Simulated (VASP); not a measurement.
# Ti₄HS₈Cl: molecular dynamics with a thermostat, by thermostat

Ti₄HS₈Cl, slab, 14 atoms in the cell. PBE, molecular dynamics; PAW potentials S, Ti, Cl, H (PBE set).

| Thermostat | Mean temperature (K) | Rise of the mean potential energy above the start (meV/atom) | Electronic steps per ionic step after the first |
|---|---|---|---|
| friction on the slab alone, molecule free | 855 | -33.0 | 4.3 |
| friction on all atoms | 445 | -30.1 | 4.1 |
| friction on the molecule alone | 346 | -36.2 | 4.1 |
| Nose-Hoover on all atoms | 299 | -44.0 | 5.1 |
| none (NVE) | 726 | -39.4 | 5.4 |

Limits: molecule and slab give off energy as they settle or react, and that heats the run; 97 fs of 14 atoms are too short for converged averages.

## Input of the first row

INCAR:
```
SYSTEM = Ti4HS8Cl
ALGO     = Fast           ! electronic algorithm
EDIFF    = 1E-5           ! SCF threshold, eV
ENCUT    = 260            ! plane-wave cutoff, eV
GGA      = PE             ! functional
IBRION   = 0              ! ionic algorithm
ISIF     = 0              ! what is computed and relaxed
ISMEAR   = -1             ! smearing method
ISYM     = 0            
KPAR     = 2            
LANGEVIN_GAMMA= 20 20 0 0    
LASPH    = .TRUE.         ! aspherical terms in the spheres
LCHARG   = .FALSE.        ! write CHGCAR
LREAL    = Auto         
LWAVE    = .FALSE.        ! write WAVECAR
MDALGO   = 3            
NCORE    = 2            
NELM     = 60             ! most SCF steps
NELMIN   = 4            
NSW      = 194            ! ionic steps
POTIM    = 0.5            ! step
PREC     = Normal         ! precision mode
RANDOM_SEED= 788628 0 0   
SIGMA    = 0.05           ! smearing width, eV
TEBEG    = 300          
TEEND    = 300           
```

KPOINTS:
```
k-points
0
Monkhorst-Pack
  2 2 1
```

POSCAR:
```
Ti4HS8Cl
1.0
    6.8240011452      0.0000000000      0.0000000000
   -3.4120005726      5.9097583472      0.0000000000
    0.0000000000      0.0000000000     22.1303000000
S Ti Cl H
8 4 1 1
Selective dynamics
Direct
    0.3333333334      0.1666666667      0.3614953254  F F F
    0.3333333334      0.6666666667      0.3614953254  F F F
    0.8333333333      0.1666666667      0.3614953254  F F F
    0.8333333333      0.6666666667      0.3614953254  F F F
    0.1666666666      0.3333333333      0.4901650678  T T T
    0.1666666667      0.8333333333      0.4901650678  T T T
    0.6666666666      0.3333333333      0.4901650678  T T T
    0.6666666666      0.8333333333      0.4901650678  T T T
    0.0000000000      0.0000000000      0.4258301966  T T T
    0.0000000000      0.5000000000      0.4258301966  T T T
    0.5000000000      0.0000000000      0.4258301966  T T T
    0.5000000000      0.5000000000      0.4258301966  T T T
    0.8333333333      0.6666666666      0.5906065440  T T T
    0.8333333333      0.6666666666      0.5326407685  T T T
```

Commands:
```
cat potpaw_PBE.64/S/POTCAR potpaw_PBE.64/Ti/POTCAR potpaw_PBE.64/Cl/POTCAR potpaw_PBE.64/H/POTCAR > POTCAR
mpirun -np 4 vasp_std > vasp.out
```

Changes of the last row against the first:
```
- MDALGO = 3
- LANGEVIN_GAMMA = 20 20 0 0
+ MDALGO = 1
+ ANDERSEN_PROB = 0.0
```

VASP 6.6.1 took 505 s on 4 cores (Intel Xeon 6975P-C (Granite Rapids)), a shared host.
